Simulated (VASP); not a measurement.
Runs of VASP 6.6.1 on AcSi3. Symmetry: Pm-3m, No. 221, cubic system. The conventional cell has a = 4.422 Å, b = 4.422 Å, c = 4.422 Å, α = 90.00°, β = 90.00°, γ = 90.00°. Around Ac (site symmetry m-3m) lie 12 Si at 3.13 Å. Around Si (site symmetry 4/mmm) lie 4 Ac at 3.13 Å and 8 Si at 3.13 Å. The cell comes from a database or a generator and needn't be the stable form of this composition.

| cell | gap on the mesh (eV) | pressure (GPa) |
| --- | --- | --- |
| Pm-3m, 21.62 Å³/atom | none | -1.8 |
| Pm-3m, 23.95 Å³/atom | none | (a) |
| Pm-3m, 21.06 Å³/atom | none | 0.0 |
| Pm-3m, 22.76 Å³/atom | none | -5.0 |

Alike in all rows: task single point; level PBEsol; potentials or basis VASP PAW PBE potentials, release 64 (Ac, Si); no spin polarisation; k mesh 8 × 8 × 8; cutoff (eV) 520; smearing gaussian 0.05 eV.

Fill in the values left out.

(a) -7.4.

Caveats: the PAW data sets were made with another functional, which shifts forces and pressure a little; spin-orbit coupling is left out, which moves the levels of the heavy elements.

A k mesh can miss the band edges, and the runs leave out spin-orbit coupling on Ac.

A gap of «none» marks a metal or a gap under the smearing width.

Cost: 4 timed runs behind this (PBEsol single point; inputs of 4 atoms) took 41 to 49 s of wall time each, on one MPI rank of Intel Xeon Platinum 8259CL (Skylake/Cascade Lake). Launch command: `mpirun -np 1 vasp_std > vasp.out`. The hosts were shared with other jobs.
